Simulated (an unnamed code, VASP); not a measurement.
# One calculation of Na3Rh, two programs

```
CELL_PARAMETERS angstrom
7.85165 0.00000 0.00000
-3.92582 6.79972 0.00000
0.00000 0.00000 2.79619
ATOMIC_POSITIONS crystal
Na 0.14875 0.85125 0.44858
Na 0.14875 0.29749 0.44858
Na 0.70251 0.85125 0.44858
Rh 0.33333 0.66667 0.94870
```

Alike in both runs: functional PBE; k mesh 6 × 6 × 4; occupations gaussian, width 0.1 eV; no spin polarisation.

The unnamed code relaxed the structure, and its values are those at the end. VASP's run is a single point on that final structure, the one shown.

|  | VASP | unnamed code |
| --- | --- | --- |
| version | VASP 6.6.1 | unnamed code |
| potentials or method | VASP PAW PBE potentials, release 64 (Na_pv, Rh_pv) | scalar-relativistic, plane waves, PAW |
| plane-wave cutoff (eV) | 520 | 420 |
| valence electrons in the cell | 36 | 44 |

The unnamed code gave:

| Property | Result |
| --- | --- |
| gap on the k mesh at the Fermi level (eV) | none |
| pressure (GPa) | 0.1 |
| rms of the force components (eV/Å) | 0.007 |

Question: Estimate VASP's values.

Answer: gap on the k mesh at the Fermi level (eV): none; pressure (GPa): 0.2; rms of the force components (eV/Å): 0.008.

A gap of «none» marks a metal or a gap that the smearing closes. The two sets of potentials don't hold the same shells in valence.

Caveats: the k mesh is coarse (spacing up to 0.56 Å⁻¹), so the values aren't converged.

Cost of the runs:

- unnamed code: 162 s of wall time on 1 thread of an Intel Xeon at 2.7 GHz, started by `dft run input.yaml --threads 1 --pin off --max-ram 2560MiB --backend cpu --events-out ev --progress --plain --runs-dir out`.

Each run was timed once on a host shared with other jobs, which can slow it. The unnamed code's time covers its whole relaxation, of 26 steps. The unnamed code was a development build.
